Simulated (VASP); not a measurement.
Input:

```xyz
9
Lattice="4.2826 0.0000 0.0000 -2.1413 3.7088 0.0000 0.0000 0.0000 25.6312" Properties=species:S:1:pos:R:3 pbc="T T T"
Al     2.1413     1.2363     8.4447
Al     0.0000     2.4725    11.9414
Al     0.0000     0.0000    10.1931
Al     0.0000     0.0000    15.4381
Al     2.1413     1.2363    13.6898
Al     0.0000     2.4725    17.1864
Au     0.0000     2.4725     9.3189
Au     0.0000     0.0000    12.8156
Au     2.1413     1.2363    16.3123
```

Level of theory: PBE GGA, VASP's PBE PAW potentials (set 64) (plane waves; VASP). Numerical set-up: PREC = Normal, EDIFF = 1E-5, 400 eV cut-off, 8×8×1 Γ-centred mesh, first-order Methfessel-Paxton smearing of 0.10 eV, potentials Al Au.

Q: The ions are relaxed. What does this cell relax into?

A: 
```xyz
9
Lattice="4.2826 0.0000 0.0000 -2.1413 3.7088 0.0000 0.0000 0.0000 25.6312" Properties=species:S:1:pos:R:3 pbc="T T T"
Al     2.1413     1.2363     8.5749
Al     0.0000     2.4725    11.9311
Al     0.0000     0.0000    10.1721
Al     0.0000     0.0000    15.4591
Al     2.1413     1.2363    13.7001
Al     0.0000     2.4725    17.0563
Au     0.0000     2.4725     9.3043
Au     0.0000     0.0000    12.8156
Au     2.1413     1.2363    16.3269
```

Q: How much energy does the relaxation gain?

A: The energy (σ→0) changes by -6.5 meV/atom, in 10 ionic steps.

| step | E(σ→0) (eV) | max force (eV/Å) | pressure (GPa) | volume (Å³) |
|---|---|---|---|---|
| 1 | -33.9388 | 0.370 | -0.51 | 407.10 |
| 2 | -33.9591 | 0.300 | -0.50 | 407.10 |
| 3 | -33.9905 | 0.087 | -0.43 | 407.10 |
| 4 | -33.9913 | 0.076 | -0.42 | 407.10 |
| 5 | -33.9926 | 0.057 | -0.39 | 407.10 |
| 6 | -33.9939 | 0.084 | -0.28 | 407.10 |
| 7 | -33.9949 | 0.075 | -0.25 | 407.10 |
| 8 | -33.9968 | 0.036 | -0.15 | 407.10 |
| 9 | -33.9945 | 0.071 | 0.07 | 407.10 |
| 10 | -33.9970 | 0.016 | -0.11 | 407.10 |

The cell is a thin slab with vacuum, built from AuAl2 (fluorite): (111) face.
